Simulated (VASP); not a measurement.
# Cs3TeCl (Pm-3m) in VASP: single point with PBEsol

Aim: the single point of Cs3TeCl with PBEsol.

Everything below comes from runs of VASP 6.6.1. Logs are shortened: lines on timing, memory, paths and dates and some standing lists are left out, and cuts for length are marked.

**1. The cell of the first run**

Symmetry: Pm-3m, No. 221, cubic system. Conventional cell: a = 6.298 Å, b = 6.298 Å, c = 6.298 Å, α = 90.00°, β = 90.00°, γ = 90.00°. Te (site symmetry m-3m) has 12 Cs at 4.45 Å and 8 Cl at 5.45 Å within 5.8 Å. Cl (site symmetry m-3m) has 6 Cs at 3.15 Å within 4.1 Å. Within 4.1 Å of Cs (site symmetry 4/mmm) lie 2 Cl at 3.15 Å.

**2. Single point, PBEsol (49.95 Å³/atom)**

Input file INCAR:

```
PREC = Accurate ; ENCUT = 500
EDIFF = 1E-6 ; ISMEAR = 0
SIGMA = 0.02 ; LREAL = False
LASPH = True ; NELM = 120
ALGO = Normal ; ISIF = 2
LWAVE = False ; LCHARG = True
GGA = PS ; LELF = True
LVHAR = True ; NBANDS = 28
GGA_COMPAT = False
```

Input file KPOINTS:

```
regular mesh
0
Gamma
  4 4 4
```

Input file POSCAR:

```
Cs3TeCl
1.0
    6.2977000000      0.0000000000      0.0000000000
    0.0000000000      6.2977000000      0.0000000000
    0.0000000000      0.0000000000      6.2977000000
Te Cl Cs
1 1 3
Direct
    0.0000000000      0.0000000000      0.0000000000
    0.5000000000      0.5000000000      0.5000000000
    0.5000000000      0.5000000000      0.0000000000
    0.5000000000      0.0000000000      0.5000000000
    0.0000000000      0.5000000000      0.5000000000
```

Potentials or basis: VASP PAW PBE potentials, release 64 (Te, Cl, Cs_sv).

Launch:

```sh
cat potpaw_PBE.64/Te/POTCAR potpaw_PBE.64/Cl/POTCAR potpaw_PBE.64/Cs_sv/POTCAR > POTCAR
mpirun -np 1 vasp_std > vasp.out
```

OUTCAR:

```text
PREC = Accurate
   ENCUT = 500
   EDIFF = 1E-6
   ISMEAR = 0
   LREAL = False
   LASPH = True
   NELM = 120
   ISIF = 2
   GGA = PS

 ion  position               nearest neighbor table
   1  0.000  0.000  0.000-
   2  0.500  0.500  0.500-
   3  0.500  0.500  0.000-
   4  0.500  0.000  0.500-
   5  0.000  0.500  0.500-

  LATTYP: Found a simple cubic cell.
 ALAT       =     6.2977000000

  Lattice vectors:

 A1 = (   6.2977000000,   0.0000000000,   0.0000000000)
 A2 = (   0.0000000000,   6.2977000000,   0.0000000000)
 A3 = (   0.0000000000,   0.0000000000,   6.2977000000)

Analysis of symmetry for initial positions (statically):
=====================================================================
 Subroutine PRICEL returns:
 Original cell was already a primitive cell.

 Routine SETGRP: Setting up the symmetry group for a
 simple cubic supercell.

 Subroutine GETGRP returns: Found 48 space group operations
 (whereof 48 operations were pure point group operations)
 out of a pool of 48 trial point group operations.

The static configuration has the point symmetry O_h .

Analysis of symmetry for dynamics (positions and initial velocities):
=====================================================================
 Subroutine PRICEL returns:
 Original cell was already a primitive cell.

 Routine SETGRP: Setting up the symmetry group for a
 simple cubic supercell.

 Subroutine GETGRP returns: Found 48 space group operations
 (whereof 48 operations were pure point group operations)
 out of a pool of 48 trial point group operations.

The dynamic configuration has the point symmetry O_h .

 Subroutine INISYM returns: Found 48 space group operations
 (whereof 48 operations are pure point group operations),
 and found     1 'primitive' translations

----------------------------------------------------------------------------------------

                                     Primitive cell

  volume of cell :     249.7732

  direct lattice vectors                    reciprocal lattice vectors
     6.297700000  0.000000000  0.000000000     0.158788129  0.000000000  0.000000000
     0.000000000  6.297700000  0.000000000     0.000000000  0.158788129  0.000000000
     0.000000000  0.000000000  6.297700000     0.000000000  0.000000000  0.158788129

  length of vectors
     6.297700000  6.297700000  6.297700000     0.158788129  0.158788129  0.158788129

[... 70 lines left out ...]
   NELM   =    120;   NELMIN=  2; NELMDL= -5     # of ELM steps
   EDIFF  = 0.1E-05   stopping-criterion for ELM
   LREAL  =      F    real-space projection
   EDIFFG = 0.1E-04   stopping-criterion for IOM
   NSW    =      0    number of steps for IOM
   IBRION =     -1    ionic relax: 0-MD 1-quasi-New 2-CG
   NFREE  =      0    steps in history (QN), initial steepest desc. (CG)
   ISIF   =      2    stress and relaxation
   ISYM   =      2    0-nonsym 1-usesym 2-fastsym
   POTIM  = 0.5000    time-step for ionic-motion
   TEBEG  =    0.0;   TEEND  =   0.0 temperature during run
   PSTRESS=    0.0 pullay stress
   NELECT =      40.0000    total number of electrons
   NUPDOWN=      -1.0000    fix difference up-down
   EMIN   =  10.00;   EMAX   =-10.00  energy-range for DOS
   EFERMI =   0.00;   METHOD = LEGACY
   ISMEAR =     0;   SIGMA  =   0.02  broadening in eV -4-tet -1-fermi 0-gaus
   EFERMI_NEDOS =   21; number of points for ismear=-14 and -15
   IALGO  =     38    algorithm
   IMIX   =      4    mixing-type and parameters
     AMIX     =   0.40;   BMIX     =  1.00
     AMIX_MAG =   1.60;   BMIX_MAG =  1.00
  volume/ion in A,a.u.               =      49.95       337.11
  Fermi-wavevector in a.u.,A,eV,Ry     =   0.889023  1.680009 10.753520  0.790361
  Thomas-Fermi vector in A             =   2.010529
   LORBIT       =      0    0 simple, 1 ext, 2 COOP (PROOUT), +10 PAW based schemes
   GGA     = PS    functional components
   LHFCALC =     F    Hartree Fock is set to
   AEXX    =    0.0000 exact exchange contribution
   IVDW    =     0    specifies the selected vdW correction
   LEPSILON=     F    determine dielectric tensor
   LRPA    =     F    only Hartree local field effects (RPA)
 non-spin polarized calculation
 Gauss-broadening in eV      SIGMA  =   0.02
  energy-cutoff  :      500.00
  volume of cell :      249.77
 maximum number of plane-waves:      6382
 NGX is ok and might be reduce to    48
   NGX = 23   NGY = 23   NGZ = 23

 number of electron      39.9999983 magnetization

 Free energy of the ion-electron system (eV)
  ---------------------------------------------------
  ext. energy  EPLUGINS =         0.00000000
  ---------------------------------------------------
  free energy    TOTEN  =       -14.57489210 eV

  energy without entropy =      -14.57489210  energy(sigma->0) =      -14.57489210

 E-fermi :   1.2747     XC(G=0):  -7.4664

 val. band max:        1.1745191718   @ k =   0.0000   0.0000   0.0000
 cond. band min:       2.6940411990   @ k =   0.0000   0.0000   0.0000
 fundamental gap:      1.5195220272
 Fermi energy:         1.2747252370

 k-point     1 :       0.0000    0.0000    0.0000
  band No.  band energies     occupation
      1     -20.8871      2.00000
      2     -20.7686      2.00000
      3     -20.7686      2.00000
      4     -14.5014      2.00000
      5      -8.2572      2.00000
      6      -8.2572      2.00000
[... 299 lines left out ...]
     27       5.6987      0.00000
     28       7.0157      0.00000

------------------------ aborting loop because EDIFF is reached ----------------------------------------

  FORCE on cell =-STRESS in cart. coord.  units (eV):
  Direction    XX          YY          ZZ          XY          YZ          ZX
  --------------------------------------------------------------------------------------
  -------------------------------------------------------------------------------------
  Total        0.4051863      0.4051863      0.4051863      0.0000000     -0.0000000      0.0000000
  in kB        2.5990786      2.5990786      2.5990786      0.0000000     -0.0000000      0.0000000
  external PRESSURE =       2.5990786 kB  Pullay stress =       0.0000000 kB

 VOLUME and BASIS-vectors are now :
 -----------------------------------------------------------------------------
  energy-cutoff  :      500.00
  volume of cell :      249.77
      direct lattice vectors                 reciprocal lattice vectors
     6.297700000  0.000000000  0.000000000     0.158788129  0.000000000  0.000000000
     0.000000000  6.297700000  0.000000000     0.000000000  0.158788129  0.000000000
     0.000000000  0.000000000  6.297700000     0.000000000  0.000000000  0.158788129

 POSITION                                       TOTAL-FORCE (eV/Angst)
 -----------------------------------------------------------------------------------
      0.00000      0.00000      0.00000         0.000000      0.000000      0.000000
      3.14885      3.14885      3.14885         0.000000      0.000000      0.000000
      3.14885      3.14885      0.00000         0.000000      0.000000      0.000000
      3.14885      0.00000      3.14885         0.000000      0.000000      0.000000
      0.00000      3.14885      3.14885         0.000000      0.000000      0.000000
 -----------------------------------------------------------------------------------
    total drift:                                0.000000     -0.000000     -0.000000

  FREE ENERGIE OF THE ION-ELECTRON SYSTEM (eV)
  ---------------------------------------------------
  free  energy   TOTEN  =       -14.5748921018 eV

  energy  without entropy=      -14.5748921018  energy(sigma->0) =      -14.57489210
```

stdout:

```text
POSCAR found type information on POSCAR TeClCs
 POSCAR found :  3 types and       5 ions
 scaLAPACK will be used
 -----------------------------------------------------------------------------
|                                                                             |
|                                                                             |
|     You enforced a specific xc type in the INCAR file but a different       |
|     I HOPE YOU KNOW WHAT YOU ARE DOING!                                     |
|                                                                             |
 -----------------------------------------------------------------------------

 LDA part: xc-table for (Slater+PW92), standard interpolation
 POSCAR, INCAR and KPOINTS ok, starting setup
 FFT: planning ... GRIDC
 FFT: planning ... GRID_SOFT
 FFT: planning ... GRID
 WAVECAR not read
 entering main loop
```

Wall time 1.8 min (1 thread of Intel Xeon 8481C, shared host); peak memory 0.34 GiB.

What came out:

* Free energy: -14.5749 eV
* Pressure: 0.3 GPa
* Band gap on the k mesh: 1.52 eV

Caveat: the PAW data sets were made with another functional, which shifts forces and pressure a little; spin-orbit coupling is left out, which moves the levels of the heavy elements.
